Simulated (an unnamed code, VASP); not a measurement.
# Cross-check of In2S3 (alpha-In2S3 ferroelectric layer monolayer) between VASP and the unnamed code, part 2 of 2

Wanted: the spread between two codes on one cell, functional and k mesh. Of the first pair: The structure shown is the start of the unnamed-code relaxation below; VASP solves that cell, so the two are compared at the walk's first step.

VASP 6.6.1 and the unnamed code.

So far: Starting point; the unnamed code: relaxation, LDA; VASP: single point, LDA, start cell, pair 1.

## 3. VASP: single point, LDA, start cell, pair 1 (continued)

Level of this step: LDA; plane waves and PAW (S, In_d) (VASP).

Numbers of over 12 decimals in the logs are rounded to 6 here.

OUTCAR, selected parts (step 3):

```text
ion  position               nearest neighbor table
   1  0.000  0.000  0.425-   4 2.59   4 2.59   4 2.59
   2  0.333  0.667  0.509-   4 2.47   5 2.82   5 2.82   5 2.82
   3  0.000  0.000  0.575-   5 2.60   5 2.60   5 2.60
   4  0.333  0.667  0.453-   2 2.47   1 2.59   1 2.59   1 2.59
   5  0.667  0.333  0.547-   3 2.60   3 2.60   3 2.60   2 2.82   2 2.82   2 2.82

  LATTYP: Found a hexagonal cell.
 ALAT       =     3.9400000000
 C/A-ratio  =    11.2246360406

 Subroutine GETGRP returns: Found  6 space group operations
 (whereof  6 operations were pure point group operations)

The static configuration has the point symmetry C_3v.

 Found     19 irreducible k-points:

   k-points           NKPTS =     19   k-points in BZ     NKDIM =     19   number of bands    NBANDS=     28

   dimension x,y,z NGX =    28 NGY =   28 NGZ =  288
   dimension x,y,z NGXF=    56 NGYF=   56 NGZF=  576

   ENCUT  =  400.0 eV  29.40 Ry    5.42 a.u.   6.43  6.43 72.12*2*pi/ulx,y,z

   NELECT =      44.0000    total number of electrons

 k-points in reciprocal lattice and weights: Automatic mesh
   0.00000000  0.00000000  0.00000000       0.007
   0.08333333  0.00000000  0.00000000       0.042
   0.16666667  0.00000000  0.00000000       0.042
   0.25000000  0.00000000  0.00000000       0.042
   0.33333333  0.00000000  0.00000000       0.042
   0.41666667 -0.00000000  0.00000000       0.042
   0.50000000  0.00000000  0.00000000       0.021
   0.08333333  0.08333333  0.00000000       0.042
   0.16666667  0.08333333  0.00000000       0.083
[...]
0.33333333  0.25000000  0.00000000       0.083
   0.33333333  0.33333333  0.00000000       0.014

 dipolmoment           0.000000      0.000000      0.091562 electrons x Angstroem

 average (electrostatic) potential at core
       1 -96.0679       2 -95.1942       3 -94.8281       4-104.7727       5-103.8704

 E-fermi :  -3.8160

 k-point     1 :       0.0000    0.0000    0.0000
  band No.  band energies     occupation
    ...
     18      -5.3140      2.00000
     19      -4.7015      2.00000
     20      -4.7015      2.00000
     21      -4.4421      1.99999
     22      -4.4421      1.99999
     23      -3.4006      0.00049
     24      -2.0388      0.00000
     25      -0.3833      0.00000
     26       0.7103      0.00000
     27       0.9925      0.00000
    ...

 k-point     2 :       0.0833    0.0000    0.0000
  band No.  band energies     occupation
    ...
     18      -5.4115      2.00000
     19      -4.9885      2.00000
     20      -4.8533      2.00000
     21      -4.6257      2.00000
     22      -4.3936      1.99998
     23      -3.1165      0.00000
     24      -1.7516      0.00000
     25      -0.1034      0.00000
     26       0.4321      0.00000
     27       0.9550      0.00000
    ...

 k-point     3 :       0.1667    0.0000    0.0000
  band No.  band energies     occupation
    ...
     18      -5.9283      2.00000
     19      -5.3452      2.00000
     20      -5.1443      2.00000
     21      -4.8899      2.00000
     22      -4.3715      1.99997
     23      -2.6496      0.00000
     24      -1.3757      0.00000
     25      -0.2326      0.00000
     26       0.5087      0.00000
     27       1.0236      0.00000
    ...

  Total       -4.7578827     -4.7578824     -5.9740820      0.0000000     -0.0000000      0.0000000
  in kB      -12.8213206    -12.8213199    -16.0986778      0.0000000     -0.0000000      0.0000000
  external PRESSURE =     -13.9137728 kB  Pullay stress =       0.0000000 kB

  energy-cutoff  :      400.00
  volume of cell :      594.55
      direct lattice vectors                 reciprocal lattice vectors
     3.940000000  0.000000000  0.000000000     0.253807107  0.146535605  0.000000000
    -1.970000000  3.412140000  0.000000000     0.000000000  0.293071210  0.000000000
     0.000000000  0.000000000 44.225066000     0.000000000  0.000000000  0.022611611

 POSITION                                       TOTAL-FORCE (eV/Angst)
 -----------------------------------------------------------------------------------
      0.00000      0.00000     18.80000         0.000000      0.000000      1.039649
     -0.00000      2.27476     22.50837        -0.000000     -0.000000     -0.203014
      0.00000      0.00000     25.42507        -0.000000      0.000000     -0.799787
     -0.00000      2.27476     20.03837        -0.000000     -0.000000     -0.079161
      1.97000      1.13738     24.17507         0.000000     -0.000000      0.042312
 -----------------------------------------------------------------------------------
    total drift:                               -0.000000     -0.000000     -0.000367

  FREE ENERGIE OF THE ION-ELECTRON SYSTEM (eV)
  ---------------------------------------------------
  free  energy   TOTEN  =       -22.7850242835 eV

  energy  without entropy=      -22.7850203813  energy(sigma->0) =      -22.78502233

 vacuum level on the upper side and lower side of the slab         2.762         1.530

 total charge
# of ion       s       p       d       tot
------------------------------------------
    1        1.356   2.294   0.000   3.650
    2        1.351   2.314   0.000   3.664
    3        1.357   2.298   0.000   3.655
    4        0.811   0.633   9.911  11.354
    5        0.763   0.584   9.927  11.274
--------------------------------------------------
tot          5.637   8.122  19.837  33.597

[... 3 further parts left out ...]
```

## 4. Comparison

Known differences besides the potentials themselves: the two LDA forms differ slightly; the unnamed code cuts the interaction across the vacuum, VASP repeats the sheet with a dipole correction (LDIPOL); the cutoff is 420 eV in the unnamed code and 400 eV in VASP; VASP's log shows a relativistic correction to its local exchange, the unnamed code's none. Total energies have different zeros and are not compared.

Forces (eV/Å; atoms numbered as in POSCAR):

```csv
atom,"unnamed code x, y, z","VASP x, y, z"
S1,"0.000, 0.000, 1.046","0.000, 0.000, 1.040"
S2,"0.000, 0.000, -0.189","0.000, 0.000, -0.203"
S3,"0.000, 0.000, -0.797","0.000, 0.000, -0.800"
In4,"0.000, 0.000, -0.086","0.000, 0.000, -0.079"
In5,"0.000, 0.000, 0.025","0.000, 0.000, 0.042"
```

The forces differ by 6.2 meV/Å r.m.s., which is 1.8 % of the r.m.s. force of 0.343 eV/Å (both taken over all components). Where the cell holds vacuum, a pressure given here is an average over it and none of the material.

## 5. The unnamed code: relaxation, LDA

This run makes the geometry at which the two programs are then compared.

The structure compared here is the end of the unnamed-code relaxation.

This is the run of step 2 again, met here at its other cell.

## 6. VASP: single point, LDA, relaxed cell, pair 2

The same cell, functional (in two slightly different forms), mesh and smearing now go to VASP, with its own data sets.

File INCAR:

```
SYSTEM = In2S3
PREC = Accurate
ENCUT = 400
EDIFF = 1E-06
NELM = 120
ISMEAR = -1
SIGMA = 0.05
LREAL = .FALSE.
ALGO = Normal
GGA = CA
NBANDS = 28
LORBIT = 11
LWAVE = .FALSE.
LCHARG = .FALSE.
ISIF = 2
LDIPOL = .TRUE.
IDIPOL = 3
DIPOL = 0.5 0.5 0.502
LVHAR = .TRUE.
LASPH = .TRUE.
GGA_COMPAT = .FALSE.
EFERMI = MIDGAP
NELMDL = -8
KPAR = 2
```

File POSCAR:

```
In2S3
1.0
    3.8228032446      0.0000000000      0.0000000000
   -1.9114016223      3.3106447235      0.0000000000
    0.0000000000      0.0000000000     44.2250659216
S In
3 2
Direct
    0.0000000000      0.0000000000      0.4290715838
    0.3333333333      0.6666666667      0.5085472454
    0.0000000000      0.0000000000      0.5716521817
    0.3333333333      0.6666666667      0.4549763122
    0.6666666667      0.3333333333      0.5444403342
```

File KPOINTS:

```
Automatic mesh
0
Gamma
12 12 1
0 0 0
```

Potentials, in the order of the species: S and In_d (LDA family, release 64).

Started as:

```sh
mpirun -np 2 vasp_std
```

Output:

```text
[... set-up lines as in an earlier step ...]
 entering main loop
       N       E                     dE             d eps       ncg     rms          rms(c)
DAV:   1     0.329969526125E+03    0.32997E+03   -0.15088E+04  1312   0.970E+02
DAV:   2     0.202638681513E+02   -0.30971E+03   -0.30415E+03  1404   0.272E+02
DAV:   3    -0.230563403518E+02   -0.43320E+02   -0.43128E+02  1408   0.124E+02
DAV:   4    -0.243349067235E+02   -0.12786E+01   -0.12759E+01  1376   0.262E+01
[...]
DAV:  25    -0.230873953458E+02   -0.43961E-05   -0.96397E-08   868   0.259E-03    0.697E-04
DAV:  26    -0.230873965733E+02   -0.12275E-05   -0.29418E-08   752   0.105E-03    0.858E-04
DAV:  27    -0.230873972732E+02   -0.69988E-06   -0.98309E-09   716   0.701E-04
   1 F= -.23087397E+02 E0= -.23087397E+02  d E =-.738489E-06
```

From OUTCAR (step 6):

```text
  Total       -0.0025906     -0.0025906     -0.0152082      0.0000000      0.0000000      0.0000000
  in kB       -0.0074155     -0.0074155     -0.0435338      0.0000000      0.0000000      0.0000000
  external PRESSURE =      -0.0194549 kB  Pullay stress =       0.0000000 kB

 POSITION                                       TOTAL-FORCE (eV/Angst)
 -----------------------------------------------------------------------------------
      0.00000      0.00000     18.97572         0.000000     -0.000000     -0.012222
     -0.00000      2.20710     22.49054         0.000000     -0.000000     -0.023847
      0.00000      0.00000     25.28136        -0.000000      0.000000     -0.000985
     -0.00000      2.20710     20.12136        -0.000000      0.000000      0.016256
      1.91140      1.10355     24.07791         0.000000     -0.000000      0.020799
 -----------------------------------------------------------------------------------
    total drift:                               -0.000000     -0.000000     -0.000794

  FREE ENERGIE OF THE ION-ELECTRON SYSTEM (eV)
  ---------------------------------------------------
  free  energy   TOTEN  =       -23.0873972732 eV

  energy  without entropy=      -23.0873965347  energy(sigma->0) =      -23.08739690

[... 1 part as in an earlier step ...]

[... 2 further parts left out ...]
[key lines of the parts left out:]
E-fermi :  -3.4881
```

## 7. Differences

Both answers:

```csv
quantity,unnamed code,VASP,difference
gap on the k mesh (eV),1.142,1.151,-0.009
```

The largest component of a force difference here is 23 meV/Å. A gap on the mesh is an upper bound, since the band edges may lie between its points. Where the cell holds vacuum, a pressure given here is an average over it and none of the material.

## 8. What came out

| Property | Result |
| --- | --- |
| r.m.s. force difference (single point, LDA, start cell, pair 1) | 1.8 % of the r.m.s. force |
| difference in gap on the k mesh (single point, LDA, relaxed cell, pair 2) | -0.0088 eV |
| r.m.s. force difference (single point, LDA, relaxed cell, pair 2) | 9.5 meV/Å |

What this shows: The r.m.s. force difference is 9.5 meV/Å (single point, LDA, relaxed cell, pair 2), within the 12 meV/Å picked in this series as the mark of a large difference. Such differences can come from data sets, numerical settings and the points named under the comparisons, not from the functional's error against experiment.

[Lines on the potential files, build, host, timing and source positions are cut from VASP's logs without a mark.]

[Logs are printed without paths, hosts, clocks, repeated set-up lines and the standing remarks that a program may print on its own settings, such as how far it seeks lower states.]

[Hosts, paths, dates, database ids (printed as entryN), source tags and the programs' standing remarks are cut or masked in the printed files.]

[VASP runs that did not converge can be left out without a line of their own.]
